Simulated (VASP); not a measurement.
## Sn: molecular dynamics

Aim: follow Sn in time and read averages from the run. The start is a computed cell from the Materials Project.

Program: VASP 6.6.1. Level of theory: PBEsol; plane waves and PAW (Sn). Results are calculated unless marked as measured.

## (1) The structure

The structure is tetragonal, space group I4_1/amd (No. 141). Conventional cell: a = 5.880 Å, b = 5.880 Å, c = 3.199 Å, α = 90.00°, β = 90.00°, γ = 90.00°. Nearest to Sn lie 6 Sn at 3.05 to 3.20 Å.

## (2) Relax the host

The later steps need the crystal at this functional's own lattice; a raised cutoff keeps the stress reliable while the cell changes.

File INCAR:

```
SYSTEM = Sn
PREC = Accurate
ENCUT = 350
EDIFF = 1E-06
NELM = 120
ISMEAR = 1
SIGMA = 0.15
LREAL = .FALSE.
ALGO = Normal
GGA = PS
NBANDS = 10
LORBIT = 11
LWAVE = .FALSE.
LCHARG = .FALSE.
KPAR = 4
IBRION = 2
NSW = 40
ISIF = 3
EDIFFG = -0.02
POTIM = 0.4
```

File POSCAR:

```
Sn
1.0
   -2.9401404553      2.9401404553      1.5993019889
    2.9401404553     -2.9401404553      1.5993019889
    2.9401404553      2.9401404553     -1.5993019889
Sn
2
Direct
    0.0000000000      0.0000000000      0.0000000000
    0.7500000000      0.2500000000      0.5000000000
```

File KPOINTS:

```
Automatic mesh
0
Gamma
12 12 12
0 0 0
```

Potentials, in the order of the species: Sn (PBE family, release 64).

Command:

```
> mpirun -np 4 vasp_std
```

The program printed:

```text
[banner, memory and clock lines left out]
running    4 mpi-ranks, on    1 nodes
 distrk:  each k-point on    1 cores,    4 groups
 distr:  one band on    1 cores,    1 groups

 POSCAR found type information on POSCAR Sn
 POSCAR found :  1 types and       2 ions
|                                                                             |
|               ----> ADVICE to this user running VASP <----                  |
|                                                                             |
|     You enforced a specific xc type in the INCAR file but a different       |
|     [... a line on the potential file left out ...]
|     I HOPE YOU KNOW WHAT YOU ARE DOING!                                     |
|                                                                             |

 LDA part: xc-table for (Slater+PW92), standard interpolation
 POSCAR, INCAR and KPOINTS ok, starting setup
 FFT: planning ... GRIDC
 FFT: planning ... GRID_SOFT
 FFT: planning ... GRID
 WAVECAR not read
 entering main loop
       N       E                     dE             d eps       ncg     rms          rms(c)
DAV:   1     0.780570582862E+01    0.78057E+01   -0.23071E+03  3260   0.430E+02
DAV:   2    -0.809302645942E+01   -0.15899E+02   -0.15344E+02  4752   0.642E+01
DAV:   3    -0.853311158169E+01   -0.44009E+00   -0.43703E+00  4156   0.106E+01
DAV:   4    -0.853471037412E+01   -0.15988E-02   -0.15983E-02  4088   0.737E-01
DAV:   5    -0.853471461733E+01   -0.42432E-05   -0.42436E-05  3910   0.363E-02    0.249E+00
DAV:   6    -0.850313792811E+01    0.31577E-01   -0.50749E-03  3700   0.442E-01    0.146E+00
DAV:   7    -0.848277183864E+01    0.20366E-01   -0.13850E-02  3580   0.721E-01    0.802E-02
DAV:   8    -0.848289245129E+01   -0.12061E-03   -0.23434E-04  4110   0.928E-02    0.133E-02
DAV:   9    -0.848289449444E+01   -0.20431E-05   -0.58355E-06  3736   0.154E-02    0.345E-03
DAV:  10    -0.848289391201E+01    0.58242E-06   -0.76786E-07  2272   0.450E-03
   1 F= -.84828939E+01 E0= -.84826911E+01  d E =-.848289E+01
 curvature:   0.00 expect dE= 0.000E+00 dE for cont linesearch  0.000E+00
 trial: gam= 0.00000 g(F)=  0.210E-51 g(S)=  0.151E-01 ort = 0.000E+00 (trialstep = 0.100E+01)
 search vector abs. value=  0.151E-01
 bond charge predicted
       N       E                     dE             d eps       ncg     rms          rms(c)
DAV:   1    -0.849677809460E+01   -0.13884E-01   -0.25865E-01  3498   0.261E+00    0.338E-01
DAV:   2    -0.849239685553E+01    0.43812E-02   -0.24605E-03  3626   0.300E-01    0.190E-01
DAV:   3    -0.849004271599E+01    0.23541E-02   -0.40329E-03  3414   0.321E-01    0.332E-02
DAV:   4    -0.849006873278E+01   -0.26017E-04   -0.27862E-05  3746   0.344E-02    0.756E-03
DAV:   5    -0.849006846337E+01    0.26941E-06   -0.12743E-06  3574   0.559E-03
   2 F= -.84900685E+01 E0= -.84898873E+01  d E =-.717455E-02
 trial-energy change:   -0.007175  1 .order   -0.006973   -0.015085    0.001139
 step:   0.9344(harm=  0.9298)  dis= 0.00000  next Energy=    -8.490106 (dE=-0.721E-02)
 bond charge predicted
       N       E                     dE             d eps       ncg     rms          rms(c)
DAV:   1    -0.849013528379E+01   -0.66551E-04   -0.10945E-03  3558   0.168E-01    0.222E-02
DAV:   2    -0.849011532846E+01    0.19955E-04   -0.10768E-05  3628   0.199E-02    0.125E-02
DAV:   3    -0.849010374259E+01    0.11586E-04   -0.17253E-05  3432   0.210E-02    0.215E-03
DAV:   4    -0.849010387758E+01   -0.13500E-06   -0.10866E-07  1890   0.222E-03
   3 F= -.84901039E+01 E0= -.84899201E+01  d E =-.720997E-02
 curvature:  -0.46 expect dE=-0.200E-04 dE for cont linesearch -0.162E-07
 trial: gam= 0.00439 g(F)=  0.758E-50 g(S)=  0.433E-04 ort =-0.230E-04 (trialstep = 0.987E+00)
 search vector abs. value=  0.434E-04
 reached required accuracy - stopping structural energy minimisation
```

It took 14 s on 4 MPI ranks of AMD EPYC 9R14 (Zen 4), shared host; peak memory 0.68 GiB.

The logs omit lines about the potential files and the build; timing stands in the text.

OUTCAR, selected parts (step 2):

```text
ion  position               nearest neighbor table
   1  0.000  0.000  0.000-   2 3.05   2 3.05   2 3.05   2 3.05
   2  0.750  0.250  0.500-   1 3.05   1 3.05   1 3.05   1 3.05

  LATTYP: Found a body centered tetragonal cell.
 ALAT       =     5.8802809106
 C/A-ratio  =     0.5439542815

 Subroutine GETGRP returns: Found 16 space group operations
 (whereof  8 operations were pure point group operations)

The static configuration has the point symmetry D_2d.
 The point group associated with its full space group is D_4h.

 Found    163 irreducible k-points:

   k-points           NKPTS =    163   k-points in BZ     NKDIM =    163   number of bands    NBANDS=     10

   dimension x,y,z NGX =    28 NGY =   28 NGZ =   28
   dimension x,y,z NGXF=    56 NGYF=   56 NGZF=   56

   ENCUT  =  350.0 eV  25.72 Ry    5.07 a.u.   6.80  6.80  6.80*2*pi/ulx,y,z

   NELECT =       8.0000    total number of electrons

 k-points in reciprocal lattice and weights: Automatic mesh
   0.00000000  0.00000000  0.00000000       0.001
   0.08333333 -0.00000000  0.00000000       0.005
   0.16666667 -0.00000000  0.00000000       0.005
   0.25000000 -0.00000000  0.00000000       0.005
   0.33333333 -0.00000000  0.00000000       0.005
   0.41666667  0.00000000 -0.00000000       0.005
   0.50000000 -0.00000000  0.00000000       0.002
   0.08333333  0.08333333  0.00000000       0.005
   0.16666667  0.08333333  0.00000000       0.009
[...]
-0.41666667 -0.41666667  0.41666667       0.001
   0.50000000  0.50000000  0.50000000       0.001

 average (electrostatic) potential at core
       1 -43.7581       2 -43.7581

 E-fermi :   5.1958

 k-point     1 :       0.0000    0.0000    0.0000
  band No.  band energies     occupation
      1      -6.0122      2.00000
      2       1.5771      2.00000
      3       3.1910      2.00000
      4       3.1910      2.00000
      5       8.1206     -0.00000
      6      11.4674      0.00000
      7      11.4674      0.00000
      8      12.1465      0.00000
      9      12.2480      0.00000
    ...

 k-point     2 :       0.0833   -0.0000    0.0000
  band No.  band energies     occupation
      1      -5.8727      2.00000
      2       1.3714      2.00000
      3       3.2011      2.00000
      4       3.6629      2.00000
      5       8.3564      0.00000
      6      10.6762      0.00000
      7      11.0580      0.00000
      8      11.3060      0.00000
      9      11.4590      0.00000
    ...

 k-point     3 :       0.1667   -0.0000    0.0000
  band No.  band energies     occupation
      1      -5.4547      2.00000
      2       1.1012      2.00000
      3       3.2547      2.00000
      4       4.7054      2.00004
      5       8.4494      0.00000
      6       9.0160      0.00000
      7       9.1497      0.00000
      8      10.3535      0.00000
      9      11.1008      0.00000
    ...

  Total        0.0203802      0.0203802     -0.0375734      0.0000000      0.0000000      0.0000000
  in kB        0.6070720      0.6070720     -1.1192085      0.0000000      0.0000000      0.0000000
  external PRESSURE =       0.0316452 kB  Pullay stress =       0.0000000 kB

  energy-cutoff  :      350.00
  volume of cell :       53.79
      direct lattice vectors                 reciprocal lattice vectors
    -2.913279978  2.913279978  1.584365621     0.000000000  0.171627857  0.315583722
     2.913279978 -2.913279978  1.584365621     0.171627857  0.000000000  0.315583722
     2.913279978  2.913279978 -1.584365621     0.171627857  0.171627857  0.000000000

 POSITION                                       TOTAL-FORCE (eV/Angst)
 -----------------------------------------------------------------------------------
      0.00000      0.00000     -0.00000         0.000000     -0.000000      0.000000
      0.00000      2.91328      0.79218        -0.000000      0.000000     -0.000000
 -----------------------------------------------------------------------------------
    total drift:                               -0.000000     -0.000000     -0.000000

  FREE ENERGIE OF THE ION-ELECTRON SYSTEM (eV)
  ---------------------------------------------------
  free  energy   TOTEN  =        -8.4901038776 eV

  energy  without entropy=       -8.4895526734  energy(sigma->0) =       -8.48992014

 reached required accuracy - stopping structural energy minimisation

 total charge
# of ion       s       p       d       tot
------------------------------------------
    1        1.468   1.477   0.111   3.057
    2        1.468   1.477   0.111   3.057
--------------------------------------------------
tot          2.936   2.955   0.223   6.114

[... 3 further parts left out ...]
```

CONTCAR:

```
Sn
   1.00000000000000
    -2.9132799783340459    2.9132799783340459    1.5843656206431431
     2.9132799783340459   -2.9132799783340459    1.5843656206431431
     2.9132799783340459    2.9132799783340459   -1.5843656206431431
  Sn
     2
Direct
     0.0000000000000000    0.0000000000000000    0.0000000000000000
     0.7500000000000000    0.2500000000000000    0.5000000000000000
```

The PAW data sets were made with PBE, which is usual practice but a small mismatch for other functionals. The data set Sn keeps the semicore shell frozen, which is cheaper and a little less accurate. The run keeps the 16 symmetry operations of its start, so it cannot find a distortion of lower symmetry.

Step by step:

| step | energy less that of the first step (eV) | largest force (eV/Å) | pressure (GPa) | volume (Å³) |
| --- | --- | --- | --- | --- |
| 1 | 0.0000 | 0.0000 | -1.48 | 55.30 |
| 2 | -0.0072 | 0.0000 | 0.12 | 53.68 |
| 3 | -0.0072 | 0.0000 | 0.00 | 53.79 |

| conventional cell, symmetrised | before | after | change |
| --- | --- | --- | --- |
| a (Å) | 5.880 | 5.827 | -0.9 % |
| b (Å) | 5.880 | 5.827 | -0.9 % |
| c (Å) | 3.199 | 3.169 | -0.9 % |
| volume (Å³/atom) | 27.65 | 26.89 | -2.7 % |

The relaxed structure:

```cif
data_structure
_symmetry_space_group_name_H-M 'P 1'
_symmetry_Int_Tables_number 1
_cell_length_a 4.4141
_cell_length_b 4.4141
_cell_length_c 4.4141
_cell_angle_alpha 97.402
_cell_angle_beta 97.402
_cell_angle_gamma 137.931
_cell_volume 53.79
loop_
_atom_site_label
_atom_site_type_symbol
_atom_site_fract_x
_atom_site_fract_y
_atom_site_fract_z
_atom_site_occupancy
Sn1 Sn 0.00000 0.00000 0.00000 1
Sn2 Sn 0.75000 0.25000 0.50000 1
```

Numbers from this step:

| Property | Result |
| --- | --- |
| electronic cycles | 19 |
| electrons | 8 |
| free energy (TOTEN) | -8.490 eV |
| energy at zero smearing | -8.490 eV |
| Fermi energy | 5.196 eV |
| labelled metallic, from the levels on this mesh | yes |

The run ended after 3 ionic steps, 0.007 eV below its first step, once forces and stress met EDIFFG = -0.02.

[end of part 1 of 3]

[Lines on the potential files, build, host, timing and source positions are cut from VASP's logs without a mark.]

[Logs are printed without paths, hosts, clocks, repeated set-up lines and the standing remarks that a program may print on its own settings, such as how far it seeks lower states.]

[Hosts, paths, dates, database ids (printed as entryN), source tags and the programs' standing remarks are cut or masked in the printed files.]

[Runs that stopped without an error message from VASP are left out.]
